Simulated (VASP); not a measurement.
A convergence study with VASP on SnO (litharge): one setting is varied, all else stays as given below, so the limit is that of these other settings.

```
CELL_PARAMETERS angstrom
      3.80000     0.00000     0.00000
      0.00000     3.80000     0.00000
      0.00000     0.00000     4.84000
ATOMIC_POSITIONS crystal
  Sn 0.50000 0.00000 0.76200
  Sn 0.00000 0.50000 0.23800
  O  0.50000 0.50000 0.00000
  O  0.00000 0.00000 0.00000
```

Method: PBE GGA, VASP's PBE PAW potentials (set 64) (plane waves; VASP). The tightest run used: 700 eV cut-off, 15×15×11 Γ-centred mesh, tetrahedra with Blöchl corrections, potentials Sn_d O.

Gaps are read on the run's mesh, which can miss a band edge.

| setting | E (eV/atom) | pressure (GPa) | largest force (eV/Å) | gap on the mesh (eV) | irreducible k-points |
|---|---|---|---|---|---|
| 3×3×2 mesh | -5.6709 | 4.48 | 0.513 | 1.024 | 6 |
| 4×4×3 mesh | -5.6672 | 4.63 | 0.472 | 0.041 | 12 |
| 5×5×4 mesh | -5.6688 | 4.62 | 0.463 | 0.456 | 18 |

Task: These are the cheaper rows. Estimate the results at 15×15×11 mesh, and how far the last row shown lies from them.

Result: 
```
quantity              tightest run  last row shown is off by
--------------------  ------------  ------------------------
E (eV/atom)                -5.6694                    0.0005
pressure (GPa)                4.58                      0.04
largest force (eV/Å)         0.467                    -0.004
gap on the mesh (eV)         0.087                     0.369
```

Left out are rungs that failed or repeat a setting and relaxations that didn't move; long series are thinned to 24 rows.

The compound is SnO in the litharge structure. The cell was not relaxed at this level, forces remain on its atoms.
